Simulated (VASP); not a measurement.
# W2CO2 in VASP: notebook

The runs below take W2CO2 through single point, with PBE+D3(BJ).

All numbers are computed with VASP 6.6.1; they aren't measurements. Logs are shortened: lines on timing, memory, paths and dates and some standing lists are left out, and cuts for length are marked.

### Step 1. The slab as given

The cell holds a slab with vacuum, 5 atoms: a = 3.094 Å, b = 3.094 Å, c = 34.000 Å, α = 90.00°, β = 90.00°, γ = 120.00°.

The cell was built by a generator and needn't be a form met in nature.

### Step 2. Single point, PBE+D3(BJ)

INCAR

```
  PREC = Accurate
  ENCUT = 520
  EDIFF = 1E-7
  ISMEAR = 0
  SIGMA = 0.1
  LREAL = F
  LASPH = T
  NELM = 100
  ALGO = Fast
  ISIF = 2
  LWAVE = F
  LCHARG = T
  LDIPOL = T
  IDIPOL = 3
  DIPOL = 0.5 0.5 0.500
  GGA = PE
  IVDW = 12
  LELF = T
  LVHAR = T
  LVACPOTAV = T
  NBANDS = 30
```

KPOINTS

```
regular mesh
0
Gamma
  15 15 1
```

POSCAR

```
W2CO2
1.0
    3.0944142998      0.0000000000      0.0000000000
   -1.5472071499      2.6798413934      0.0000000000
    0.0000000000      0.0000000000     34.0000000000
W C O
2 1 2
Direct
    0.3333333333      0.6666666667      0.5325549731
    0.6666666667      0.3333333333      0.4674450269
    0.0000000000      0.0000000000      0.5000000000
    0.6666666667      0.3333333333      0.5660973764
    0.3333333333      0.6666666667      0.4339026236
```

Potentials or basis: VASP PAW PBE potentials, release 64 (W_sv, C, O).

Launch:

```console
> cat potpaw_PBE.64/W_sv/POTCAR potpaw_PBE.64/C/POTCAR potpaw_PBE.64/O/POTCAR > POTCAR
> mpirun -np 1 vasp_std > vasp.out
```

OUTCAR:

```text
PREC = Accurate
   ENCUT = 520
   EDIFF = 1E-7
   ISMEAR = 0
   LREAL = F
   LASPH = T
   NELM = 100
   ISIF = 2
   GGA = PE
   IVDW = 12
 IVDW          = 12

 ion  position               nearest neighbor table
   1  0.333  0.667  0.533-   3 2.10   3 2.10   3 2.10   4 2.12   4 2.12   4 2.12   2 2.84   2 2.84
                             2 2.84
   2  0.667  0.333  0.467-   3 2.10   3 2.10   3 2.10   5 2.12   5 2.12   5 2.12   1 2.84   1 2.84
                             1 2.84
   3  0.000  0.000  0.500-   1 2.10   2 2.10   1 2.10   2 2.10   2 2.10   1 2.10
   4  0.667  0.333  0.566-   1 2.12   1 2.12   1 2.12
   5  0.333  0.667  0.434-   2 2.12   2 2.12   2 2.12

  LATTYP: Found a hexagonal cell.
 ALAT       =     3.0944142998
 C/A-ratio  =    10.9875397106

  Lattice vectors:

 A1 = (   3.0944142998,   0.0000000000,   0.0000000000)
 A2 = (  -1.5472071499,   2.6798413934,   0.0000000000)
 A3 = (   0.0000000000,   0.0000000000,  34.0000000000)

Analysis of symmetry for initial positions (statically):
=====================================================================
 Subroutine PRICEL returns:
 Original cell was already a primitive cell.

 Routine SETGRP: Setting up the symmetry group for a
 hexagonal supercell.

 Subroutine GETGRP returns: Found 12 space group operations
 (whereof 12 operations were pure point group operations)
 out of a pool of 24 trial point group operations.

The static configuration has the point symmetry D_3d.

Analysis of symmetry for dynamics (positions and initial velocities):
=====================================================================
 Subroutine PRICEL returns:
 Original cell was already a primitive cell.

 Routine SETGRP: Setting up the symmetry group for a
 hexagonal supercell.

 Subroutine GETGRP returns: Found 12 space group operations
 (whereof 12 operations were pure point group operations)
 out of a pool of 24 trial point group operations.

The dynamic configuration has the point symmetry D_3d.

 Subroutine INISYM returns: Found 12 space group operations
 (whereof 12 operations are pure point group operations),
 and found     1 'primitive' translations

----------------------------------------------------------------------------------------

                                     Primitive cell

  volume of cell :     281.9463

  direct lattice vectors                    reciprocal lattice vectors
     3.094414300  0.000000000  0.000000000     0.323162933  0.186578206  0.000000000
    -1.547207150  2.679841393  0.000000000     0.000000000  0.373156412  0.000000000
     0.000000000  0.000000000 34.000000000     0.000000000  0.000000000  0.029411765

  length of vectors
     3.094414300  3.094414300 34.000000000     0.373156412  0.373156412  0.029411765

  position of ions in fractional coordinates (direct lattice)
     0.333333333  0.666666667  0.532554973
     0.666666667  0.333333333  0.467445027
     0.000000000  0.000000000  0.500000000
     0.666666667  0.333333333  0.566097376
     0.333333333  0.666666667  0.433902624

  ion indices of the primitive-cell ions
   primitive index   ion index
                 1           1
                 2           2
                 3           3
                 4           4
                 5           5

----------------------------------------------------------------------------------------

 KPOINTS: regular mesh

Automatic generation of k-mesh.
 Grid dimensions read from file:
 generate k-points for:   15   15    1

 Generating k-lattice:

  Cartesian coordinates                     Fractional coordinates (reciprocal lattice)
     0.021544196  0.012438547  0.000000000     0.066666667  0.000000000  0.000000000
     0.000000000  0.024877094  0.000000000     0.000000000  0.066666667  0.000000000
     0.000000000  0.000000000  0.029411765     0.000000000  0.000000000  1.000000000

  Length of vectors
     0.024877094  0.024877094  0.029411765

  Shift w.r.t. Gamma in fractional coordinates (k-lattice)
     0.000000000  0.000000000  0.000000000

 Subroutine IBZKPT returns following result:
 ===========================================

 Found     27 irreducible k-points:

 Following reciprocal coordinates:
            Coordinates               Weight
  0.000000  0.000000  0.000000      1.000000
  0.066667  0.000000  0.000000      6.000000
  0.133333  0.000000  0.000000      6.000000
  0.200000  0.000000  0.000000      6.000000
  0.266667  0.000000  0.000000      6.000000
  0.333333  0.000000  0.000000      6.000000
[... 16 lines left out ...]
  0.333333  0.200000  0.000000     12.000000
  0.400000  0.200000  0.000000      6.000000
 [... further k-points ...]
   k-points           NKPTS =     27   k-points in BZ     NKDIM =     27   number of bands    NBANDS=     30
   number of dos      NEDOS =    301   number of ions     NIONS =      5
   total plane-waves  NPLWV = 147456
   dimension x,y,z NGX =    24 NGY =   24 NGZ =  256
   dimension x,y,z NGXF=    48 NGYF=   48 NGZF=  512
   ions per type =               2   1   2
   NGX,Y,Z   is equivalent  to a cutoff of  12.89, 12.89, 12.52 a.u.
   NGXF,Y,Z  is equivalent  to a cutoff of  25.79, 25.79, 25.03 a.u.
 SYSTEM =  unknown system
   PREC   = accura    normal or accurate (medium, high low for compatibility)
   ISTART =      0    job   : 0-new  1-cont  2-samecut
   ICHARG =      2    charge: 1-file 2-atom 10-const
   ISPIN  =      1    spin polarized calculation?
   LNONCOLLINEAR =      F non collinear calculations
   LSORBIT =      F    spin-orbit coupling
   LASPH  =      T    aspherical Exc in radial PAW
   ENCUT  =  520.0 eV  38.22 Ry    6.18 a.u.   5.75  5.75 63.22*2*pi/ulx,y,z
   NELM   =    100;   NELMIN=  2; NELMDL= -5     # of ELM steps
   EDIFF  = 0.1E-06   stopping-criterion for ELM
   LREAL  =      F    real-space projection
   EDIFFG = 0.1E-05   stopping-criterion for IOM
   NSW    =      0    number of steps for IOM
   IBRION =     -1    ionic relax: 0-MD 1-quasi-New 2-CG
   NFREE  =      0    steps in history (QN), initial steepest desc. (CG)
   ISIF   =      2    stress and relaxation
   ISYM   =      2    0-nonsym 1-usesym 2-fastsym
   POTIM  = 0.5000    time-step for ionic-motion
   TEBEG  =    0.0;   TEEND  =   0.0 temperature during run
   PSTRESS=    0.0 pullay stress
   NELECT =      44.0000    total number of electrons
   NUPDOWN=      -1.0000    fix difference up-down
   EMIN   =  10.00;   EMAX   =-10.00  energy-range for DOS
   EFERMI =   0.00;   METHOD = LEGACY
   ISMEAR =     0;   SIGMA  =   0.10  broadening in eV -4-tet -1-fermi 0-gaus
   EFERMI_NEDOS =   21; number of points for ismear=-14 and -15
   IALGO  =     68    algorithm
   IMIX   =      4    mixing-type and parameters
     AMIX     =   0.40;   BMIX     =  1.00
     AMIX_MAG =   1.60;   BMIX_MAG =  1.00
  volume/ion in A,a.u.               =      56.39       380.53
  Fermi-wavevector in a.u.,A,eV,Ry     =   0.881394  1.665594 10.569766  0.776856
  Thomas-Fermi vector in A             =   2.001884
   LORBIT       =      0    0 simple, 1 ext, 2 COOP (PROOUT), +10 PAW based schemes
   GGA     = PE    functional components
   LHFCALC =     F    Hartree Fock is set to
   AEXX    =    0.0000 exact exchange contribution
   IVDW    =    12    specifies the selected vdW correction
   LEPSILON=     F    determine dielectric tensor
   LRPA    =     F    only Hartree local field effects (RPA)
 non-spin polarized calculation
 RMM-DIIS sequential band-by-band and
 Gauss-broadening in eV      SIGMA  =   0.10
  energy-cutoff  :      520.00
  volume of cell :      281.95
 maximum number of plane-waves:      7622
 NGX is ok and might be reduce to    24
   NGX = 11   NGY = 11   NGZ =127

 number of electron      43.9999999 magnetization

 dipolmoment           0.000000      0.000000      0.000000 electrons x Angstroem

 Free energy of the ion-electron system (eV)
  ---------------------------------------------------
  ext. energy  EPLUGINS =         0.00000000
  ---------------------------------------------------
  free energy    TOTEN  =       -49.28554142 eV

  energy without entropy =      -49.27758876  energy(sigma->0) =      -49.28156509

 E-fermi :  -2.9714     XC(G=0):  -2.7469

 val. band max:       -2.9974523356   @ k =   0.3333   0.2667   0.0000
 cond. band min:      -2.9581678280   @ k =   0.4000   0.2000   0.0000
 fundamental gap:      0.0392845076
 Fermi energy:        -2.9713792049

 k-point     1 :       0.0000    0.0000    0.0000
  band No.  band energies     occupation
      1     -78.7417      2.00000
      2     -78.6831      2.00000
      3     -43.3009      2.00000
      4     -42.7969      2.00000
      5     -42.7969      2.00000
      6     -42.7107      2.00000
[... 22 lines left out ...]
     29       1.3611      0.00000
     30       2.2789      0.00000

 k-point     2 :       0.0667    0.0000    0.0000
  band No.  band energies     occupation
      1     -78.7400      2.00000
      2     -78.6825      2.00000
      3     -43.2944      2.00000
      4     -42.8331      2.00000
      5     -42.8048      2.00000
      6     -42.7154      2.00000
[... 22 lines left out ...]
     29       1.5614      0.00000
     30       2.4300      0.00000

 k-point     3 :       0.1333    0.0000    0.0000
  band No.  band energies     occupation
      1     -78.7352      2.00000
      2     -78.6810      2.00000
      3     -43.2771      2.00000
      4     -42.9134      2.00000
      5     -42.8264      2.00000
      6     -42.7669      2.00000
[... 22 lines left out ...]
     29       2.0677      0.00000
     30       2.7867      0.00000

 k-point     4 :       0.2000    0.0000    0.0000
  band No.  band energies     occupation
      1     -78.7279      2.00000
      2     -78.6789      2.00000
      3     -43.2558      2.00000
      4     -43.0149      2.00000
      5     -42.8564      2.00000
      6     -42.8358      2.00000
[... 22 lines left out ...]
     29       2.5796      0.00000
     30       3.2292      0.00000

 k-point     5 :       0.2667    0.0000    0.0000
  band No.  band energies     occupation
      1     -78.7190      2.00000
      2     -78.6770      2.00000
      3     -43.2459      2.00000
      4     -43.1200      2.00000
      5     -42.8974      2.00000
      6     -42.8892      2.00000
[... 22 lines left out ...]
     29       2.6313      0.00000
     30       3.8554      0.00000
[... 526 lines left out ...]
     29       2.8733      0.00000
     30       3.4823      0.00000

 k-point    22 :       0.2667    0.2000    0.0000
  band No.  band energies     occupation
      1     -78.6996      2.00000
      2     -78.6760      2.00000
      3     -43.2737      2.00000
      4     -43.2162      2.00000
      5     -43.0550      2.00000
      6     -42.8707      2.00000
[... 22 lines left out ...]
     29       2.7228      0.00000
     30       3.4513      0.00000

 k-point    23 :       0.3333    0.2000    0.0000
  band No.  band energies     occupation
      1     -78.6932      2.00000
      2     -78.6773      2.00000
      3     -43.2967      2.00000
      4     -43.2349      2.00000
      5     -43.0763      2.00000
      6     -42.8986      2.00000
[... 22 lines left out ...]
     29       3.0929      0.00000
     30       3.4224      0.00000

 k-point    24 :       0.4000    0.2000    0.0000
  band No.  band energies     occupation
      1     -78.6904      2.00000
      2     -78.6783      2.00000
      3     -43.3066      2.00000
      4     -43.2389      2.00000
      5     -43.0854      2.00000
      6     -42.9092      2.00000
[... 22 lines left out ...]
     29       3.3637      0.00000
     30       3.3745      0.00000

 [... further k-points ...]

------------------------ aborting loop because EDIFF is reached ----------------------------------------

 vacuum level on the upper side and lower side of the slab       (xc-potential included)        -0.107        -0.107

 Edisp (eV)   -1.17024

 E8    (eV) :    -0.5418

  FORCE on cell =-STRESS in cart. coord.  units (eV):
  Direction    XX          YY          ZZ          XY          YZ          ZX
  --------------------------------------------------------------------------------------
  -------------------------------------------------------------------------------------
  Total       0.49041     0.49041     0.35622     0.00000     0.00000     0.00000
  in kB       2.78678     2.78678     2.02422     0.00000     0.00000     0.00000
  external pressure =        2.53 kB  Pullay stress =        0.00 kB

 VOLUME and BASIS-vectors are now :
 -----------------------------------------------------------------------------
  energy-cutoff  :      520.00
  volume of cell :      281.95
      direct lattice vectors                 reciprocal lattice vectors
     3.094414300  0.000000000  0.000000000     0.323162933  0.186578206  0.000000000
    -1.547207150  2.679841393  0.000000000     0.000000000  0.373156412  0.000000000
     0.000000000  0.000000000 34.000000000     0.000000000  0.000000000  0.029411765

 POSITION                                       TOTAL-FORCE (eV/Angst)
 -----------------------------------------------------------------------------------
     -0.00000      1.78656     18.10687        -0.000000     -0.000000     -0.020724
      1.54721      0.89328     15.89313         0.000000      0.000000      0.020724
      0.00000      0.00000     17.00000         0.000000      0.000000     -0.000000
      1.54721      0.89328     19.24731        -0.000000      0.000000      0.104001
     -0.00000      1.78656     14.75269         0.000000     -0.000000     -0.104001
 -----------------------------------------------------------------------------------
    total drift:                                0.000000     -0.000000     -0.000000

  FREE ENERGIE OF THE ION-ELECTRON SYSTEM (eV)
  ---------------------------------------------------
  free  energy   TOTEN  =       -50.4557846958 eV

  energy  without entropy=      -50.4478320355  energy(sigma->0) =      -50.45180837

 vacuum level on the upper side and lower side of the slab         2.938         2.938
```

Wall time 5.5 min (1 thread of Intel Xeon Platinum 8375C at 2.90GHz (Ice Lake), shared host); peak memory 0.5 GiB.

What came out:

| Item | Value |
| --- | --- |
| Free energy | -50.4558 eV |
| Largest force | 0.104 eV/Å |
| Band gap on the k mesh | none (metal or under the smearing width) |
| Dispersion energy per atom | -0.234 eV |
| Work function of the upper face | 5.91 eV |
| Work function of the lower face | 5.91 eV |

Forces in eV/Å, atoms in the order of the input:
```
W    0.000  0.000 -0.021
W    0.000  0.000  0.021
C    0.000  0.000  0.000
O    0.000  0.000  0.104
O    0.000  0.000 -0.104
```

Levels at points of the mesh, in eV from the Fermi level:
| k point | band 20 | band 21 | band 22 | band 23 | band 24 | band 25 |
| --- | --- | --- | --- | --- | --- | --- |
| (0.00, 0.00, 0.00) | -2.84 | -2.57 | -2.57 | -0.82 | 0.69 | 0.69 |

The run has no spin-orbit coupling, so splittings on W are missing.

### Step 3. Single point, PBE+D3(BJ)

INCAR

```
  PREC = Accurate
  ENCUT = 520
  EDIFF = 1E-6
  ISMEAR = 0
  SIGMA = 0.1
  LREAL = False
  LASPH = True
  NELM = 100
  ALGO = Fast
  ISIF = 2
  LWAVE = False
  LCHARG = False
  LDIPOL = True
  IDIPOL = 3
  DIPOL = 0.5 0.5 0.500
  GGA = PE
  IVDW = 12
  NBANDS = 30
```

KPOINTS is that of step 2.

POSCAR

```
W2CO2
1.0
    3.0967955274      0.0000000000      0.0000000000
   -1.5483977637      2.6819035971      0.0000000000
    0.0000000000      0.0000000000     34.0000000000
W C O
2 1 2
Direct
    0.3333333333      0.6666666667      0.5324614532
    0.6666666667      0.3333333333      0.4675385468
    0.0000000000      0.0000000000      0.5000000000
    0.6666666667      0.3333333333      0.5660056773
    0.3333333333      0.6666666667      0.4339943227
```

Potentials or basis: VASP PAW PBE potentials, release 64 (W_sv, C, O).

Launch:

```console
> cat potpaw_PBE.64/W_sv/POTCAR potpaw_PBE.64/C/POTCAR potpaw_PBE.64/O/POTCAR > POTCAR
> mpirun -np 1 vasp_std > vasp.out
```

Run time: 4.9 min. Hardware: 1 thread of Intel Xeon Platinum 8375C at 2.90GHz (Ice Lake), shared host; peak memory 0.51 GiB.

It converged, with:

```
Free energy                : -50.4558 eV
Largest force              : 0.092 eV/Å
Band gap on the k mesh     : none (metal or under the smearing width)
Dispersion energy per atom : -0.234 eV
```

Forces in eV/Å, atoms in the order of the input:
```
W    0.000  0.000  0.079
W    0.000  0.000 -0.079
C    0.000  0.000  0.000
O    0.000  0.000  0.092
O    0.000  0.000 -0.092
```

Levels at points of the mesh, in eV from the Fermi level:
```tsv
k point	band 19	band 20	band 21	band 22	band 23	band 24	band 25	band 26
(0.00, 0.00, 0.00)	-2.82	-2.82	-2.58	-2.58	-0.80	0.72	0.72	1.48
```

The run has no spin-orbit coupling, so splittings on W are missing.

### Step 4. Single point, PBE+D3(BJ)

INCAR

```
SYSTEM = W2CO2
PREC     = Accurate       ! precision mode
ENCUT    = 520            ! plane-wave cutoff, eV
EDIFF    = 1E-6           ! SCF threshold, eV
ISMEAR   = 0              ! smearing method
SIGMA    = 0.1            ! smearing width, eV
LREAL    = .FALSE.        ! projectors in reciprocal space
LASPH    = .TRUE.         ! aspherical terms in the spheres
NELM     = 100            ! most SCF steps
ALGO     = Fast           ! electronic algorithm
ISIF     = 2              ! what is computed and relaxed
LWAVE    = .FALSE.        ! write WAVECAR
LCHARG   = .TRUE.         ! write CHGCAR
LDIPOL   = .TRUE.       
IDIPOL   = 3            
DIPOL    = 0.5 0.5 0.500
GGA      = PE             ! functional
IVDW     = 12             ! dispersion correction
LELF     = .TRUE.         ! ELF
LVHAR    = .TRUE.       
LVACPOTAV= .TRUE.       
NBANDS   = 30             ! bands
```

KPOINTS

```
Automatic mesh
0
G
  15 15 1
  0 0 0
```

POSCAR

```
W2CO2
1.0
    3.0944142998      0.0000000000      0.0000000000
   -1.5472071499      2.6798413934      0.0000000000
    0.0000000000      0.0000000000     34.0000000000
W C O
2 1 2
Direct
    0.3333333333      0.6666666667      0.5325549731
    0.6666666667      0.3333333333      0.4674450269
    0.0000000000      0.0000000000      0.5000000000
    0.6666666667      0.3333333333      0.5660973764
    0.3333333333      0.6666666667      0.4339026236
```

Launch:

```console
> cat potpaw_PBE.64/W_sv/POTCAR potpaw_PBE.64/C/POTCAR potpaw_PBE.64/O/POTCAR > POTCAR
> mpirun -np 1 vasp_std > vasp.out
```

It took 5 min on 1 thread of Intel Xeon Platinum 8375C at 2.90GHz (Ice Lake), shared host; peak memory 0.52 GiB.

It converged, with:

```
Free energy                     : -50.4558 eV
Largest force                   : 0.104 eV/Å
Band gap on the k mesh          : none (metal or under the smearing width)
Dispersion energy per atom      : -0.234 eV
Work function of the upper face : 5.91 eV
Work function of the lower face : 5.91 eV
```

Forces on the atoms (eV/Å):
```
W    0.000  0.000 -0.020
W    0.000  0.000  0.020
C    0.000  0.000  0.000
O    0.000  0.000  0.104
O    0.000  0.000 -0.104
```

Levels at points of the mesh, in eV from the Fermi level:
| k point | band 19 | band 20 | band 21 | band 22 | band 23 | band 24 | band 25 | band 26 |
| --- | --- | --- | --- | --- | --- | --- | --- | --- |
| (0.00, 0.00, 0.00) | -2.84 | -2.84 | -2.57 | -2.57 | -0.82 | 0.69 | 0.69 | 1.47 |

The run has no spin-orbit coupling, so splittings on W are missing.

(Part 1 of 2 ends here.)
